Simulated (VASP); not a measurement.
# SbP (P6/mmm) in VASP: a series of runs

The runs below take SbP through single point, with PBE.

Everything below comes from runs of VASP 6.6.1. Logs are shortened: lines on timing, memory, paths and dates and some standing lists are left out, and cuts for length are marked.

### 1 The cell of the first run

Symmetry: P6/mmm, No. 191, hexagonal system. The conventional cell has a = 3.057 Å, b = 3.057 Å, c = 5.566 Å, α = 90.00°, β = 90.00°, γ = 120.00°. Sb (site symmetry 6/mmm) has 2 P at 2.78 Å and 6 Sb at 3.06 Å within 3.7 Å. Within 3.7 Å of P (site symmetry 6/mmm) lie 2 Sb at 2.78 Å and 6 P at 3.06 Å.

The cell was generated, and may not be a known phase.

### 2 Single point, PBE

INCAR reads:

```
ALGO = Normal
EDIFF = 1E-6
ENCUT = 500
GGA = PE
GGA_COMPAT = F
ISIF = 2
ISMEAR = 0
LASPH = T
LCHARG = F
LREAL = F
LWAVE = F
NBANDS = 12
NELM = 120
PREC = Accurate
SIGMA = 0.2
```

KPOINTS reads:

```
k-points
0
Gamma
  6 6 4
```

POSCAR reads:

```
SbP
1.0
    3.0571687071      0.0000000022      0.0000000000
   -1.5285843555      2.6475857629      0.0000000000
    0.0000000000      0.0000000000      5.5663662630
Sb P
1 1
Direct
    0.0000000000      0.0000000000      0.5000000000
    0.0000000000      0.0000000000      0.0000000000
```

Potentials or basis: VASP PAW PBE potentials, release 64 (Sb, P).

On the command line:

```
> cat potpaw_PBE.64/Sb/POTCAR potpaw_PBE.64/P/POTCAR > POTCAR
> mpirun -np 1 vasp_std > vasp.out
```

OUTCAR:

```text
EDIFF = 1E-6
   ENCUT = 500
   GGA = PE
   ISIF = 2
   ISMEAR = 0
   LASPH = T
   LREAL = F
   NELM = 120
   PREC = Accurate

 ion  position               nearest neighbor table
   1  0.000  0.000  0.500-   2 2.78   2 2.78
   2  0.000  0.000  0.000-   1 2.78   1 2.78

  LATTYP: Found a hexagonal cell.
 ALAT       =     3.0571687071
 C/A-ratio  =     1.8207586157

  Lattice vectors:

 A1 = (   3.0571687071,   0.0000000022,   0.0000000000)
 A2 = (  -1.5285843555,   2.6475857629,   0.0000000000)
 A3 = (   0.0000000000,   0.0000000000,   5.5663662630)

Analysis of symmetry for initial positions (statically):
=====================================================================
 Subroutine PRICEL returns:
 Original cell was already a primitive cell.

 Routine SETGRP: Setting up the symmetry group for a
 hexagonal supercell.

 Subroutine GETGRP returns: Found 24 space group operations
 (whereof 24 operations were pure point group operations)
 out of a pool of 24 trial point group operations.

The static configuration has the point symmetry D_6h.

Analysis of symmetry for dynamics (positions and initial velocities):
=====================================================================
 Subroutine PRICEL returns:
 Original cell was already a primitive cell.

 Routine SETGRP: Setting up the symmetry group for a
 hexagonal supercell.

 Subroutine GETGRP returns: Found 24 space group operations
 (whereof 24 operations were pure point group operations)
 out of a pool of 24 trial point group operations.

The dynamic configuration has the point symmetry D_6h.

 Subroutine INISYM returns: Found 24 space group operations
 (whereof 24 operations are pure point group operations),
 and found     1 'primitive' translations

----------------------------------------------------------------------------------------

                                     Primitive cell

  volume of cell :      45.0548

  direct lattice vectors                    reciprocal lattice vectors
     3.057168707  0.000000002  0.000000000     0.327100038  0.188851295  0.000000000
    -1.528584356  2.647585763  0.000000000    -0.000000000  0.377702590  0.000000000
     0.000000000  0.000000000  5.566366263     0.000000000  0.000000000  0.179650413

  length of vectors
     3.057168707  3.057168707  5.566366263     0.377702590  0.377702590  0.179650413

[... 82 lines left out ...]
   ISIF   =      2    stress and relaxation
   ISYM   =      2    0-nonsym 1-usesym 2-fastsym
   POTIM  = 0.5000    time-step for ionic-motion
   TEBEG  =    0.0;   TEEND  =   0.0 temperature during run
   PSTRESS=    0.0 pullay stress
   NELECT =      10.0000    total number of electrons
   NUPDOWN=      -1.0000    fix difference up-down
   EMIN   =  10.00;   EMAX   =-10.00  energy-range for DOS
   EFERMI =   0.00;   METHOD = LEGACY
   ISMEAR =     0;   SIGMA  =   0.20  broadening in eV -4-tet -1-fermi 0-gaus
   EFERMI_NEDOS =   21; number of points for ismear=-14 and -15
   IALGO  =     38    algorithm
   IMIX   =      4    mixing-type and parameters
     AMIX     =   0.40;   BMIX     =  1.00
     AMIX_MAG =   1.60;   BMIX_MAG =  1.00
  volume/ion in A,a.u.               =      22.53       152.02
  Fermi-wavevector in a.u.,A,eV,Ry     =   0.991200  1.873096 13.367405  0.982477
  Thomas-Fermi vector in A             =   2.122924
   LORBIT       =      0    0 simple, 1 ext, 2 COOP (PROOUT), +10 PAW based schemes
   GGA     = PE    functional components
   LHFCALC =     F    Hartree Fock is set to
   AEXX    =    0.0000 exact exchange contribution
   IVDW    =     0    specifies the selected vdW correction
   LEPSILON=     F    determine dielectric tensor
   LRPA    =     F    only Hartree local field effects (RPA)
 non-spin polarized calculation
 Gauss-broadening in eV      SIGMA  =   0.20
  energy-cutoff  :      500.00
  volume of cell :       45.05
 maximum number of plane-waves:      1164
 NGX is ok and might be reduce to    24
   NGX = 11   NGY = 11   NGZ = 21

 number of electron      10.0000000 magnetization

 Free energy of the ion-electron system (eV)
  ---------------------------------------------------
  ext. energy  EPLUGINS =         0.00000000
  ---------------------------------------------------
  free energy    TOTEN  =        -8.37764105 eV

  energy without entropy =       -8.36625906  energy(sigma->0) =       -8.37195005

 E-fermi :   8.0434     XC(G=0): -10.2524

 val. band max:        7.8834927304   @ k =   0.3333  -0.0000   0.5000
 cond. band min:       8.1244049208   @ k =   0.1667   0.1667   0.0000
 fundamental gap:      0.2409121904
 Fermi energy:         8.0434146863

 k-point     1 :       0.0000    0.0000    0.0000
  band No.  band energies     occupation
      1      -5.9515      2.00000
      2      -2.6277      2.00000
      3       1.3149      2.00000
      4      11.1996      0.00000
      5      11.1996      0.00000
      6      11.6783      0.00000
      7      15.3221      0.00000
      8      15.4532      0.00000
      9      15.4532      0.00000
     10      18.1843      0.00000
     11      18.1843      0.00000
     12      18.3800      0.00000
[... 286 lines left out ...]
 k-point    21 :       0.3333    0.3333    0.5000
  band No.  band energies     occupation
      1      -0.9430      2.00000
      2       0.1511      2.00000
      3       3.9992      2.00000
      4       3.9992      2.00000
      5       4.7228      2.00000
      6       4.7228      2.00000
      7       8.9358      0.00000
      8       9.9624      0.00000
      9      15.4923      0.00000
     10      15.4923      0.00000
     11      15.5525      0.00000
     12      15.5525      0.00000

------------------------ aborting loop because EDIFF is reached ----------------------------------------

  FORCE on cell =-STRESS in cart. coord.  units (eV):
  Direction    XX          YY          ZZ          XY          YZ          ZX
  --------------------------------------------------------------------------------------
  -------------------------------------------------------------------------------------
  Total        0.0140896      0.0140896      0.0281220     -0.0000000     -0.0000000      0.0000000
  in kB        0.5010336      0.5010336      1.0000360     -0.0000000     -0.0000000      0.0000000
  external PRESSURE =       0.6673678 kB  Pullay stress =       0.0000000 kB

 VOLUME and BASIS-vectors are now :
 -----------------------------------------------------------------------------
  energy-cutoff  :      500.00
  volume of cell :       45.05
      direct lattice vectors                 reciprocal lattice vectors
     3.057168707  0.000000002  0.000000000     0.327100038  0.188851295  0.000000000
    -1.528584356  2.647585763  0.000000000    -0.000000000  0.377702590  0.000000000
     0.000000000  0.000000000  5.566366263     0.000000000  0.000000000  0.179650413

 POSITION                                       TOTAL-FORCE (eV/Angst)
 -----------------------------------------------------------------------------------
      0.00000      0.00000      2.78318         0.000000      0.000000      0.000000
      0.00000      0.00000      0.00000         0.000000      0.000000      0.000000
 -----------------------------------------------------------------------------------
    total drift:                               -0.000000      0.000000     -0.000000

  FREE ENERGIE OF THE ION-ELECTRON SYSTEM (eV)
  ---------------------------------------------------
  free  energy   TOTEN  =        -8.3776410458 eV

  energy  without entropy=       -8.3662590585  energy(sigma->0) =       -8.37195005
```

OSZICAR:

```text
N       E                     dE             d eps       ncg     rms          rms(c)
DAV:   1     0.231498245194E+02    0.23150E+02   -0.37474E+03   504   0.650E+02
DAV:   2    -0.724708393178E+01   -0.30397E+02   -0.29619E+02   712   0.103E+02
DAV:   3    -0.842872096670E+01   -0.11816E+01   -0.11722E+01   652   0.206E+01
DAV:   4    -0.843673902018E+01   -0.80181E-02   -0.80136E-02   616   0.213E+00
DAV:   5    -0.843682286106E+01   -0.83841E-04   -0.83840E-04   632   0.220E-01    0.358E+00
DAV:   6    -0.838193583799E+01    0.54887E-01   -0.48663E-01   596   0.223E+00    0.216E+00
DAV:   7    -0.837819946976E+01    0.37364E-02   -0.33500E-02   588   0.805E-01    0.108E+00
DAV:   8    -0.837757253822E+01    0.62693E-03   -0.83783E-03   584   0.541E-01    0.127E-01
DAV:   9    -0.837760013086E+01   -0.27593E-04   -0.30763E-04   624   0.100E-01    0.908E-02
DAV:  10    -0.837764510040E+01   -0.44970E-04   -0.12348E-04   584   0.646E-02    0.430E-02
DAV:  11    -0.837764167910E+01    0.34213E-05   -0.72969E-06   592   0.151E-02    0.831E-03
DAV:  12    -0.837764104583E+01    0.63327E-06   -0.46426E-07   352   0.394E-03
   1 F= -.83776410E+01 E0= -.83719501E+01  d E =-.113820E-01
```

stdout:

```text
POSCAR found type information on POSCAR SbP
 POSCAR found :  2 types and       2 ions
 scaLAPACK will be used
 LDA part: xc-table for (Slater+PW92), standard interpolation
 POSCAR, INCAR and KPOINTS ok, starting setup
 FFT: planning ... GRIDC
 FFT: planning ... GRID_SOFT
 FFT: planning ... GRID
 WAVECAR not read
 entering main loop
```

Wall time 18 s (1 thread of Intel Xeon 8259CL, shared host); peak memory 0.16 GiB.

What came out:

- Free energy: -8.3776 eV
- Pressure: 0.1 GPa
- Band gap on the k mesh: zero (bands 5 and 6 overlap by 6.68 eV)

Caveat: the k points lie up to 0.40 Å⁻¹ apart, too coarse for converged energies and pressures of a metal; spin-orbit coupling is left out, which moves the levels of the heavy elements.

### 3 Single point, PBE

This run uses another cell than the first one, of 22.76 Å³/atom.

INCAR reads:

```
  PREC = Accurate
  ENCUT = 500
  EDIFF = 1E-6
  ISMEAR = 0
  SIGMA = 0.2
  LREAL = F
  LASPH = T
  NELM = 120
  ALGO = Normal
  ISIF = 2
  LWAVE = F
  LCHARG = T
  GGA = PE
  LELF = T
  LVHAR = T
  NBANDS = 12
  GGA_COMPAT = F
```

KPOINTS reads:

```
Automatic mesh
0
Gamma
  6 6 5
```

POSCAR reads:

```
SbP
1.0
    3.0628584594      0.0000000000      0.0000000000
   -1.5314292297      2.6525132340      0.0000000000
    0.0000000000      0.0000000000      5.6039207479
Sb P
1 1
Direct
    0.0000000000      0.0000000000      0.0000000000
    0.0000000000      0.0000000000      0.5000000000
```

Potentials or basis: VASP PAW PBE potentials, release 64 (Sb, P).

On the command line:

```
> cat potpaw_PBE.64/Sb/POTCAR potpaw_PBE.64/P/POTCAR > POTCAR
> mpirun -np 1 vasp_std > vasp.out
```

Run time: 18 s. Hardware: 1 thread of Intel Xeon 8259CL, shared host; peak memory 0.16 GiB.

The run converged. Its results:

```
Free energy            : -8.3469 eV
Pressure               : 0.1 GPa
Band gap on the k mesh : zero (bands 5 and 6 overlap by 6.46 eV)
```

Stress tensor (GPa, compression positive):
```
-0.01  0.00  0.00
 0.00 -0.01  0.00
 0.00  0.00  0.17
```

Levels at points of the mesh, in eV from the Fermi level:
```
           k point  band 1  band 2  band 3  band 4  band 5  band 6  band 7  band 8  band 9  band 10
(0.00, 0.00, 0.00)  -13.63  -10.39   -6.35    3.46    3.46    3.80    7.54    7.60    7.60    10.44
(0.50, 0.00, 0.00)   -9.97   -6.53   -6.26   -3.48   -3.44    1.15    2.56    3.76    5.77     6.47
```

Caveat: the k points lie up to 0.39 Å⁻¹ apart, too coarse for converged energies and pressures of a metal; spin-orbit coupling is left out, which moves the levels of the heavy elements.

The gap in the log of VASP goes by the Fermi energy; the results here count the filled bands.